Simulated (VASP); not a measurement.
# Fe: structure and properties in VASP

Wanted: the relaxed cell of Fe and its properties. The steps: magnetic order: ferromagnetic, magnetic order: antiferromagnetic, q = (0, 0, 1/2), magnetic order: antiferromagnetic, q = (1/2, 1/2, 1/2), the orders side by side, full relaxation (r2SCAN), second relaxation, single point with fields (r2SCAN), bands along the symmetry lines (r2SCAN), total and projected DOS (r2SCAN), electric field gradients (r2SCAN), volume scan with r2SCAN, fit for r2SCAN and ionic relaxation at fixed cell (r2SCAN), changed input. Left out of this account: 1 further run (core levels: core levels are not valid at this level). The start is a cell from a database of measured crystal structures.

Program: VASP 6.6.1. Level of theory: r2SCAN, spin-polarised from a ferromagnetic start (one magnetic atom a cell); plane waves and PAW (Fe), in the first sound run; inputs show where later runs differ. Results are calculated unless marked as measured.

This is a report of a sequence of runs, with most program output left out.

The database entry behind the starting cell differs from later determinations by our own check (an axis about 0.7 % long against later determinations), so it need not match the best structure at ambient conditions.

## (1) The starting structure

It takes space group Im-3m (No. 229, cubic). Conventional cell: a = 2.886 Å, b = 2.886 Å, c = 2.886 Å, α = 90.00°, β = 90.00°, γ = 90.00°. Nearest to Fe lie 8 Fe at 2.50 Å.

## (2) Magnetic order: ferromagnetic

The properties of a magnet depend on its order, so a few collinear patterns are compared first on the cell as listed, beginning with all moments parallel. r2SCAN adds the kinetic-energy density, costs more than a GGA and is run with LASPH.

INCAR reads:

```
SYSTEM = Fe
PREC = Accurate
ENCUT = 400
EDIFF = 1E-06
NELM = 100
ISMEAR = 1
SIGMA = 0.2
LREAL = .FALSE.
ALGO = Normal
METAGGA = R2SCAN
LASPH = .TRUE.
NBANDS = 12
ISPIN = 2
MAGMOM = 3
LMAXMIX = 4
LORBIT = 11
LWAVE = .FALSE.
LCHARG = .FALSE.
KPAR = 4
ISIF = 2
```

POSCAR reads:

```
Fe
1.0
   -1.4430000000      1.4430000000      1.4430000000
    1.4430000000     -1.4430000000      1.4430000000
    1.4430000000      1.4430000000     -1.4430000000
Fe
1
Direct
    0.0000000000      0.0000000000      0.0000000000
```

KPOINTS reads:

```
Automatic mesh
0
Gamma
11 11 11
0 0 0
```

PAW data sets: Fe (PBE family, release 64).

On the command line:

```sh
> mpirun -np 4 vasp_std
```

It took 6.4 s on 4 MPI ranks of Intel Xeon 6975P-C (Granite Rapids), shared host; peak memory 0.45 GiB.

The k-mesh is coarse for a metal. SCAN-type functionals tend to overstate the moments of itinerant magnets. The PAW data sets were made with PBE, which is usual practice but a small mismatch for other functionals. At this level the cell is under a tension of 6.0 GPa, so at these settings it is away from equilibrium.

Numbers from this step:

- SCF cycles: 14
- electrons: 8
- bands: 12
- irreducible k-points: 56
- symmetry operations: 48
- free energy (TOTEN): -14.36 eV
- energy at zero smearing: -14.36 eV
- Fermi energy: 5.314 eV
- pressure: -5.985 GPa
- moment of the cell, from the last line of the log: 2.607 μB
- metallic: yes

Spin moment in the PAW sphere by atom:

```tsv
atom	spin moment in the PAW sphere (μB)
Fe1	2.69
```

The run ends ferromagnetic with a largest moment of 2.69 μB, and the mesh shows no gap.

## (3) Magnetic order: antiferromagnetic, q = (0, 0, 1/2)

This step: r2SCAN, spin-polarised from an antiferromagnetic start; plane waves and PAW (Fe) (VASP 6.6.1).

System of this step: Fe. It takes space group Im-3m (No. 229, cubic). The conventional cell has a = 2.886 Å, b = 2.886 Å, c = 2.886 Å, α = 90.00°, β = 90.00°, γ = 90.00°. Fe has 8 Fe at 2.50 Å nearest.

Next, a pattern with opposite moments, which needs a doubled cell; q is given in the reciprocal vectors of the primitive cell.

Edit INCAR of step 2 so:

```diff
@@ -11,5 +11,5 @@
 LASPH = .TRUE.
-NBANDS = 12
+NBANDS = 15
 ISPIN = 2
-MAGMOM = 3
+MAGMOM = 3 -3
 LMAXMIX = 4
```

POSCAR reads:

```
Fe
1.0
   -1.4430000000      1.4430000000      1.4430000000
    1.4430000000     -1.4430000000      1.4430000000
    2.8860000000      2.8860000000     -2.8860000000
Fe
2
Direct
    0.0000000000      0.0000000000      0.0000000000
    0.0000000000      0.0000000000      0.5000000000
```

KPOINTS is that of step 2.

On the command line:

```sh
> mpirun -np 4 vasp_std
```

Run time: 49 s. Hardware: 4 MPI ranks; peak memory 0.73 GiB; 2.9 min of CPU time.

At this level the cell is under a tension of 5.0 GPa, so at these settings it is away from equilibrium.

This step gave:

```yaml
scf_cycles: 16
electrons: 16
bands: 15
irreducible_k_points: 216
symmetry_operations: 8
free_energy_toten: -27.97 eV
energy_at_zero_smearing: -27.97 eV
fermi_energy: 5.673 eV
pressure: -5.035 GPa
```

Spin moment in the PAW sphere by atom:

```tsv
atom	spin moment in the PAW sphere (μB)
Fe1	2.67
Fe2	-2.67
```

The energy lies +370.2 meV an atom from the first pattern. The run ends antiferromagnetic with a largest moment of 2.67 μB, and the mesh shows no gap.

## (4) Magnetic order: antiferromagnetic, q = (1/2, 1/2, 1/2)

INCAR is that of step 3.

POSCAR reads:

```
Fe
1.0
   -2.8860000000      2.8860000000      2.8860000000
    0.0000000000      0.0000000000      2.8860000000
    0.0000000000      2.8860000000      0.0000000000
Fe
2
Direct
    0.0000000000      0.0000000000      0.0000000000
    0.5000000000      0.0000000000      0.0000000000
```

KPOINTS is that of step 3.

On the command line:

```sh
> mpirun -np 4 vasp_std
```

The job ended after 59 s (4 MPI ranks; peak memory 0.59 GiB; 3.4 min of CPU time).

Numbers from this step:

- SCF cycles: 33
- irreducible k-points: 56
- symmetry operations: 48
- free energy (TOTEN): -27.25 eV
- energy at zero smearing: -27.25 eV
- Fermi energy: 5.896 eV
- pressure: -0.3215 GPa

Spin moment in the PAW sphere by atom:

```tsv
atom	spin moment in the PAW sphere (μB)
Fe1	2.72
Fe2	-2.72
```

The energy lies +732.4 meV an atom from the first pattern. The run ends antiferromagnetic with a largest moment of 2.72 μB, and the mesh shows no gap.

## (5) The orders side by side

This step: collinear orders at r2SCAN; plane waves and PAW (VASP 6.6.1).

No new run; the numbers come from the runs before.

Patterns, by row:

```tsv
start	atoms	energy less that of the first (meV/atom)	largest site moment (μB)	end state
ferromagnetic	1	0	2.69	ferromagnetic
antiferromagnetic, q = (0, 0, 1/2)	2	370.2	2.67	antiferromagnetic
antiferromagnetic, q = (1/2, 1/2, 1/2)	2	732.4	2.72	antiferromagnetic
```

The session goes on in the lowest magnetic state found: ferromagnetic. The next one lies 370.2 meV an atom higher.

## (6) Full relaxation (r2SCAN)

This step: r2SCAN, spin-polarised from a ferromagnetic start (one magnetic atom a cell); plane waves and PAW (Fe) (VASP 6.6.1).

System of this step: Fe. Symmetry: Im-3m, No. 229, cubic system. Conventional cell: a = 2.886 Å, b = 2.886 Å, c = 2.886 Å, α = 90.00°, β = 90.00°, γ = 90.00°. Nearest to Fe lie 8 Fe at 2.50 Å.

Properties are meant for the cell that this level of theory prefers, so cell and atoms are relaxed first (ISIF = 3) until forces and stress are small; EDIFFG sets the threshold.

Edit INCAR of step 4 so:

```diff
@@ -11,5 +11,5 @@
 LASPH = .TRUE.
-NBANDS = 15
+NBANDS = 12
 ISPIN = 2
-MAGMOM = 3 -3
+MAGMOM = 2.69
 LMAXMIX = 4
@@ -19,2 +19,5 @@
 KPAR = 4
-ISIF = 2
+IBRION = 2
+NSW = 60
+ISIF = 3
+EDIFFG = -0.01
```

POSCAR reads:

```
Fe
1.0
   -1.4430000000      1.4430000000      1.4430000000
    1.4430000000     -1.4430000000      1.4430000000
    1.4430000000      1.4430000000     -1.4430000000
Fe
1
Direct
    0.0000000000      0.0000000000      0.0000000000
```

KPOINTS is that of step 4.

On the command line:

```sh
> mpirun -np 4 vasp_std
```

Wall time 18 s (4 MPI ranks); peak memory 0.5 GiB; 62 s of CPU time.

The magnetic order is the lowest of the few collinear ones that converged above; longer or canted patterns were not tried. The run keeps the 48 symmetry operations of its start, so it cannot find a distortion of lower symmetry.

Relaxation path:

```tsv
step	energy less that of the first step (eV)	largest force (eV/Å)	pressure (GPa)	volume (Å³)
1	0.0000	0.0000	-6.04	12.02
2	0.0033	0.0000	8.53	11.25
3	-0.0071	0.0000	-0.01	11.66
```

```tsv
conventional cell, symmetrised	before	after	change
a (Å)	2.886	2.857	-1.0 %
b (Å)	2.886	2.857	-1.0 %
c (Å)	2.886	2.857	-1.0 %
volume (Å³/atom)	12.02	11.66	-3.0 %
```

Final coordinates:

```cif
data_structure
_symmetry_space_group_name_H-M 'P 1'
_symmetry_Int_Tables_number 1
_cell_length_a 2.4741
_cell_length_b 2.4741
_cell_length_c 2.4741
_cell_angle_alpha 109.471
_cell_angle_beta 109.471
_cell_angle_gamma 109.471
_cell_volume 11.66
loop_
_atom_site_label
_atom_site_type_symbol
_atom_site_fract_x
_atom_site_fract_y
_atom_site_fract_z
_atom_site_occupancy
Fe1 Fe 0.00000 0.00000 0.00000 1
```

This step gave:

```yaml
electrons: 8
bands: 12
free_energy_toten: -14.36 eV
energy_at_zero_smearing: -14.36 eV
fermi_energy: 5.548 eV
pressure: -0.01066 GPa
moment_of_the_cell_from_the_last_line_of_the_log: 2.608 μB
scf_cycles_over_all_ionic_steps: 33
```

Spin moment in the PAW sphere by atom:

```tsv
atom	spin moment in the PAW sphere (μB)
Fe1	2.68
```

It ends with forces that vanish by symmetry and a pressure of -0.01 GPa.

## (7) Second relaxation

A relaxation keeps the plane waves of the cell it began with, so it is repeated from the new cell, on a basis made for it.

INCAR is that of step 6.

POSCAR reads:

```
Fe
1.0
   -1.4284040398      1.4284040398      1.4284040398
    1.4284040398     -1.4284040398      1.4284040398
    1.4284040398      1.4284040398     -1.4284040398
Fe
1
Direct
    0.0000000000      0.0000000000      0.0000000000
```

KPOINTS is that of step 6.

On the command line:

```sh
> mpirun -np 4 vasp_std
```

Elapsed: 7.4 s, on 4 MPI ranks; peak memory 0.48 GiB.

Little changed from the start: no atom moved by 0.005 Å and no cell edge by 0.1 %.

Numbers from this step:

```
Fermi energy                    : 5.549 eV
pressure                        : -0.03623 GPa
SCF cycles over all ionic steps : 16
```

It ends with forces that vanish by symmetry and a pressure of -0.04 GPa. The volume moved by under 0.01 %: the run met its threshold at the first step.

## (8) Single point with fields (r2SCAN)

The relaxed cell gets a fresh self-consistent run, on a basis set for its own volume, to fix the density and to check the remaining stress.

Edit INCAR of step 7 so:

```diff
@@ -17,7 +17,5 @@
 LWAVE = .FALSE.
-LCHARG = .FALSE.
-KPAR = 4
-IBRION = 2
-NSW = 60
-ISIF = 3
-EDIFFG = -0.01
+LCHARG = .TRUE.
+ISIF = 2
+LELF = .TRUE.
+LVHAR = .TRUE.
```

POSCAR is that of step 7.

KPOINTS is that of step 7.

On the command line:

```sh
> mpirun -np 4 vasp_std
```

Run time: 8.8 s. Hardware: 4 MPI ranks; peak memory 0.4 GiB.

With spin, VASP writes an ELF for each channel.

This step gave:

```
SCF cycles : 16
```

Valence electrons inside each PAW sphere by angular momentum. Sphere charges, by row:

```tsv
atom	s (e)	p (e)	d (e)	tot (e)
Fe1	0.481	0.555	6.182	7.218
```

Spin density in the ac plane of the conventional cell at fractional y = 0.000, with atoms of Fe within 0.2 Å of it.

Ten even steps from '_' (0.0 e/Å³) to '@' (4.4 e/Å³), each cell a mean:
```
%%##==..______________::==##
++==::..______________..--==
::::..__________________..::
____________________________
____________________________
____________________________
____________________________
____________________________
____________________________
____________________________
::..____________________....
++==::________________..::==
%%**==..______________::==##
@@%%++::______________::++%%
```
Columns run along a (2.9 Å), rows up along c (2.9 Å), edges of the conventional cell, whose origin can differ from the input's. Atoms in or near the plane, at fractional coordinates: Fe at (0.00, 0.00).

Electrostatic potential energy in the ac plane of the conventional cell at fractional y = 0.000, with atoms of Fe within 0.2 Å of it. With pseudopotentials it is smooth inside the atoms' cores, unlike the true potential.

Ten even steps from '_' (-28 eV) to '@' (2 eV), each cell a mean:
```
____..--++%%@@@@@@##++::..__
__..::==**%%@@@@@@%%**--::..
::--==++##@@@@@@@@@@##++--::
==++**##@@@@@@@@@@@@%%##**++
##%%%%@@@@@@@@@@@@@@@@@@%%##
@@@@@@@@@@@@@@@@@@@@@@@@@@@@
@@@@@@@@@@@@@@@@@@@@@@@@@@@@
@@@@@@@@@@@@@@@@@@@@@@@@@@@@
%%%%%%@@@@@@@@@@@@@@@@@@%%%%
++**##%%@@@@@@@@@@@@@@##**++
----==**%%@@@@@@@@@@##++==--
__..::==##%%@@@@@@%%**==::..
____..--**%%@@@@@@%%++--..__
______--++%%@@@@@@##==::____
```
Columns run along a (2.9 Å; values clipped at the 3rd and 97th percentile), rows up along c (2.9 Å), edges of the conventional cell, whose origin can differ from the input's. Atoms in or near the plane, at fractional coordinates: Fe at (0.00, 0.00).

ELF of up spins in the ac plane of the conventional cell at fractional y = 0.000, with atoms of Fe within 0.2 Å of it. It is the smooth field of the valence electrons, not physical close to the nuclei.

Values, 14 rows by 14 columns, each cell a mean:
```
0.00 0.01 0.04 0.12 0.18 0.18 0.19 0.20 0.19 0.19 0.18 0.09 0.03 0.00
0.02 0.03 0.07 0.15 0.19 0.19 0.20 0.21 0.20 0.19 0.19 0.14 0.07 0.03
0.08 0.10 0.14 0.19 0.19 0.20 0.21 0.22 0.21 0.19 0.20 0.18 0.14 0.09
0.17 0.18 0.19 0.19 0.20 0.21 0.22 0.23 0.22 0.21 0.19 0.20 0.19 0.18
0.19 0.19 0.19 0.20 0.21 0.22 0.22 0.22 0.22 0.22 0.21 0.19 0.19 0.19
0.18 0.19 0.20 0.21 0.22 0.22 0.22 0.21 0.22 0.22 0.22 0.21 0.20 0.19
0.20 0.21 0.22 0.23 0.23 0.22 0.21 0.21 0.21 0.22 0.23 0.22 0.21 0.20
0.19 0.19 0.20 0.22 0.23 0.22 0.21 0.21 0.22 0.22 0.22 0.21 0.20 0.19
0.18 0.18 0.19 0.20 0.22 0.23 0.22 0.22 0.22 0.22 0.21 0.20 0.19 0.18
0.18 0.19 0.19 0.19 0.20 0.22 0.23 0.23 0.22 0.21 0.20 0.19 0.19 0.18
0.10 0.12 0.16 0.19 0.19 0.20 0.22 0.23 0.21 0.20 0.19 0.19 0.15 0.12
0.02 0.04 0.09 0.16 0.19 0.19 0.20 0.22 0.20 0.19 0.19 0.14 0.07 0.04
0.00 0.01 0.04 0.12 0.19 0.18 0.19 0.21 0.19 0.19 0.18 0.10 0.03 0.01
0.03 0.00 0.02 0.10 0.18 0.18 0.19 0.20 0.18 0.19 0.17 0.08 0.02 0.00
```
Columns run along a (2.9 Å), rows up along c (2.9 Å), edges of the conventional cell, whose origin can differ from the input's. Atoms in or near the plane, at fractional coordinates: Fe at (0.00, 0.00).

In this run the pressure is -0.04 GPa, small enough to go on.

## (9) Bands along the symmetry lines (r2SCAN)

Levels along the symmetry lines show where the bands peak and cross; KPOINTS_OPT computes them in the converged potential.

INCAR reads:

```
SYSTEM = Fe
PREC = Accurate
ENCUT = 400
EDIFF = 1E-06
NELM = 100
ISMEAR = 1
SIGMA = 0.2
LREAL = .FALSE.
ALGO = Normal
METAGGA = R2SCAN
LASPH = .TRUE.
NBANDS = 17
ISPIN = 2
MAGMOM = 2.677
LMAXMIX = 4
LORBIT = 11
LWAVE = .FALSE.
LCHARG = .FALSE.
KPAR = 4
```

POSCAR is that of step 8.

KPOINTS is that of step 8.

KPOINTS_OPT reads:

```
Line mode
16
Line-mode
Reciprocal
  0.00000000   0.00000000   0.00000000 GAMMA
  0.50000000  -0.50000000   0.50000000 H

  0.50000000  -0.50000000   0.50000000 H
  0.00000000   0.00000000   0.50000000 N

  0.00000000   0.00000000   0.50000000 N
  0.00000000   0.00000000   0.00000000 GAMMA

  0.00000000   0.00000000   0.00000000 GAMMA
  0.25000000   0.25000000   0.25000000 P

  0.25000000   0.25000000   0.25000000 P
  0.50000000  -0.50000000   0.50000000 H

  0.25000000   0.25000000   0.25000000 P
  0.00000000   0.00000000   0.50000000 N
```

On the command line:

```sh
> mpirun -np 4 vasp_std
```

Elapsed: 14 s, on 4 MPI ranks; peak memory 0.51 GiB; 48 s of CPU time.

This step gave:

```
SCF cycles : 17
bands      : 17
pressure   : -0.04790 GPa
```

Spin up. Electronic bands along the path, in eV, zero at the Fermi level; # counts the bands kept:

```tsv
point	#2	#3	#4	#5	#6	#7
Γ	-3.03	-3.03	-3.03	-1.82	-1.82	25.77
0.47 of the way	-3.38	-2.66	-2.66	-2.01	-0.69	17.92
H	-5.31	-0.72	-0.72	-0.72	10.06	10.06
0.47 of the way	-4.31	-2.45	-1.93	-0.60	5.43	7.81
N	-4.04	-1.77	-1.65	-0.46	0.60	7.01
0.53 of the way	-3.50	-3.06	-2.00	-1.98	-1.76	16.73
Γ	-3.03	-3.03	-3.03	-1.82	-1.82	25.77
0.53 of the way	-3.77	-3.77	-1.79	-1.79	-0.28	15.63
P	-3.78	-3.78	-1.62	-1.62	8.53	8.53
0.53 of the way	-4.16	-3.47	-1.27	-1.27	7.09	7.09
H	-5.31	-0.72	-0.72	-0.72	10.06	10.06
jump to P	-3.78	-3.78	-1.62	-1.62	8.53	8.53
0.53 of the way	-4.08	-2.39	-1.70	-1.64	3.55	7.29
N	-4.04	-1.77	-1.65	-0.46	0.60	7.01
```

Spin down. Electronic bands along the path, in eV, zero at the Fermi level; # counts the bands kept:

```tsv
point	#1	#2	#3	#4	#5	#6
Γ	-9.16	0.34	0.34	0.34	2.58	2.58
0.47 of the way	-5.08	0.11	0.54	0.54	1.55	3.31
H	-2.71	-2.71	3.11	3.11	3.11	10.38
0.47 of the way	-2.23	-1.95	0.77	1.44	3.25	6.76
N	-3.55	-1.09	0.01	2.41	2.87	3.43
0.53 of the way	-6.95	-0.33	-0.09	1.56	2.19	2.66
Γ	-9.16	0.34	0.34	0.34	2.58	2.58
0.53 of the way	-5.11	-0.89	-0.89	2.58	2.58	3.05
P	-1.61	-1.61	-1.61	2.93	2.93	9.75
0.53 of the way	-1.74	-1.74	-0.69	2.46	2.46	8.57
H	-2.71	-2.71	3.11	3.11	3.11	10.38
jump to P	-1.61	-1.61	-1.61	2.93	2.93	9.75
0.53 of the way	-2.76	-1.35	-0.88	2.61	2.90	5.37
N	-3.55	-1.09	0.01	2.41	2.87	3.43
```

There is no gap at this level.

Spin up: of the bands kept, 1 crosses the Fermi level on this path. Spin down: of the bands kept, 2 cross the Fermi level on this path.

## (10) Total and projected DOS (r2SCAN)

A density of states needs more k-points than a total energy; ISMEAR = -5 takes tetrahedra, and LORBIT projects the states on the PAW spheres. The mesh is finer than in the run before.

Edit INCAR of step 9 so:

```diff
@@ -5,3 +5,3 @@
 NELM = 100
-ISMEAR = 1
+ISMEAR = -5
 SIGMA = 0.2
@@ -19 +19,2 @@
 KPAR = 4
+NEDOS = 2001
```

POSCAR is that of step 9.

KPOINTS reads:

```
Automatic mesh
0
Gamma
16 16 16
0 0 0
```

On the command line:

```sh
> mpirun -np 4 vasp_std
```

Run time: 19 s. Hardware: 4 MPI ranks; peak memory 0.63 GiB; 72 s of CPU time.

With tetrahedra the forces and stress of a metal are not exact derivatives of the energy.

This step gave:

```
irreducible k-points                              : 145
Fermi energy                                      : 5.544 eV
pressure                                          : 0.1335 GPa
moment of the cell, from the last line of the log : 2.614 μB
DOS at the Fermi level                            : 0.7552 states/eV/cell
```

The density of states has structure finer than the step of the table below, so its rows give means over 0.5 eV, whole bins alone (the curve runs from -12.0 to 7.92 eV). Peaks (eV: height): total up -4.61: 1.17, -3.87: 2.04, -3.14: 2.07, -1.66: 2.73; total down -1.00: 1.25, 2.83: 3.42; Fe d up -4.54: 0.874, -3.87: 1.81, -3.14: 1.78, -1.66: 2.65; Fe d down -1.00: 0.963, 2.83: 3.34; Fe p up -4.61: 0.0715, -3.87: 0.0792, -3.14: 0.120, 2.83: 0.0463.

States under -12.0 eV and over 7.9 eV are left out. Table of density of states by energy, zero at the Fermi level; means over each step; 7 of 8 lines; values in states/eV/cell:

```tsv
energy (eV)	total up	total down	Fe d up	Fe d down	Fe p up	Fe p down	Fe s up
-9.5	0	0	0	0	0	0	0
-9.0	0	0.00784	0	0	0	1.8e-4	0
-8.5	0.00396	0.0244	0	0	6.5e-5	0.00116	0.00285
-8.0	0.0227	0.0350	2.0e-5	2.3e-4	9.4e-4	0.00273	0.0157
-7.5	0.0360	0.0445	5.7e-4	6.3e-4	0.00257	0.00475	0.0235
-7.0	0.0491	0.0533	0.00183	0.00137	0.00484	0.00714	0.0298
-6.5	0.0655	0.0634	0.00524	0.00260	0.00793	0.0100	0.0360
-6.0	0.0926	0.0742	0.0145	0.00479	0.0124	0.0134	0.0440
-5.5	0.213	0.0874	0.0898	0.00829	0.0202	0.0171	0.0640
-5.0	0.711	0.104	0.482	0.0145	0.0392	0.0216	0.0928
-4.5	0.921	0.129	0.709	0.0256	0.0500	0.0266	0.0568
-4.0	1.14	0.172	1.01	0.0503	0.0437	0.0327	0.00455
-3.5	1.02	0.275	0.890	0.118	0.0470	0.0395	0.0109
-3.0	1.18	0.313	0.994	0.157	0.0810	0.0446	0.0208
-2.5	0.570	0.466	0.497	0.295	0.0319	0.0525	0.00744
-2.0	1.75	0.313	1.66	0.219	0.0235	0.0323	0.00834
-1.5	1.63	0.673	1.56	0.485	0.0232	0.0921	0.0127
-1.0	0.848	1.14	0.791	0.875	0.0229	0.133	0.0122
-0.5	0.287	1.05	0.243	0.806	0.0191	0.123	0.0127
0.0	0.126	0.642	0.0777	0.579	0.0232	0.0228	0.0133
0.5	0.128	0.199	0.0657	0.182	0.0324	0.00534	0.0143
1.0	0.136	0.231	0.0610	0.214	0.0415	0.00563	0.0144
1.5	0.133	0.548	0.0556	0.509	0.0444	0.0105	0.0140
2.0	0.127	0.974	0.0496	0.923	0.0455	0.0105	0.0130
2.5	0.122	1.27	0.0454	1.23	0.0459	0.00727	0.0119
3.0	0.115	1.63	0.0410	1.57	0.0453	0.0158	0.0106
3.5	0.106	0.307	0.0361	0.269	0.0436	0.0183	0.00919
4.0	0.0968	0.228	0.0320	0.180	0.0412	0.0265	0.00783
4.5	0.0873	0.191	0.0282	0.138	0.0382	0.0312	0.00655
5.0	0.0760	0.165	0.0238	0.110	0.0344	0.0335	0.00508
5.5	0.0628	0.142	0.0190	0.0872	0.0295	0.0342	0.00377
6.0	0.0450	0.121	0.0130	0.0689	0.0217	0.0331	0.00272
6.5	0.0325	0.102	0.00876	0.0543	0.0162	0.0310	0.00194
7.0	0.0373	0.0823	0.0122	0.0404	0.0114	0.0278	0.00845
7.5	0.187	0.0568	0.0716	0.0254	0.0357	0.0210	0.0554
```

The finer mesh and the other smearing move the Fermi level by -0.00 eV from the 11×11×11 run, a small shift, which tests the Fermi level alone. Of the states within 0.3 eV of the Fermi level, the largest shares in the PAW spheres are Fe d 85 % and Fe p 6 %. The rest lies in smaller channels or between the spheres.

## (11) Electric field gradients (r2SCAN)

Field gradients probe how far the charge around each nucleus departs from cubic symmetry; LASPH keeps the non-spherical terms inside the spheres.

INCAR reads:

```
SYSTEM = Fe
PREC = Accurate
ENCUT = 400
EDIFF = 1E-07
NELM = 100
ISMEAR = 1
SIGMA = 0.2
LREAL = .FALSE.
ALGO = Normal
METAGGA = R2SCAN
LASPH = .TRUE.
NBANDS = 12
ISPIN = 2
MAGMOM = 2.677
LMAXMIX = 4
LORBIT = 11
LWAVE = .FALSE.
LCHARG = .FALSE.
KPAR = 4
LEFG = .TRUE.
```

POSCAR is that of step 10.

KPOINTS reads:

```
Automatic mesh
0
Gamma
11 11 11
0 0 0
```

On the command line:

```sh
> mpirun -np 4 vasp_std
```

Run time: 7.8 s. Hardware: 4 MPI ranks; peak memory 0.48 GiB.

Numbers from this step:

```yaml
scf_cycles: 18
bands: 12
irreducible_k_points: 56
fermi_energy: 5.549 eV
pressure: -0.04503 GPa
moment_of_the_cell_from_the_last_line_of_the_log: 2.608 μB
```

Electric field gradients, by row:

```tsv
atom	Vxx (V/Å²)	Vyy (V/Å²)	Vzz (V/Å²)	asymmetry
Fe1	-0.003	-0.003	0.007	-
```

All gradients vanish within the noise.

The run ends at a pressure of -0.05 GPa.

(Part 1 of 2 ends here.)

[Lines on the potential files, build, host, timing and source positions are cut from VASP's logs without a mark.]

[Logs are printed without paths, hosts, clocks, repeated set-up lines and the standing remarks that a program may print on its own settings, such as how far it seeks lower states.]

[Hosts, paths, dates, database ids (printed as entryN), source tags and the programs' standing remarks are cut or masked in the printed files.]

[A measured line is paired with the nearest computed mode of its activity, which favours agreement.]

[In band tables of VASP the shares of atoms and orbitals are scaled to a sum of 1 inside the atoms' spheres.]
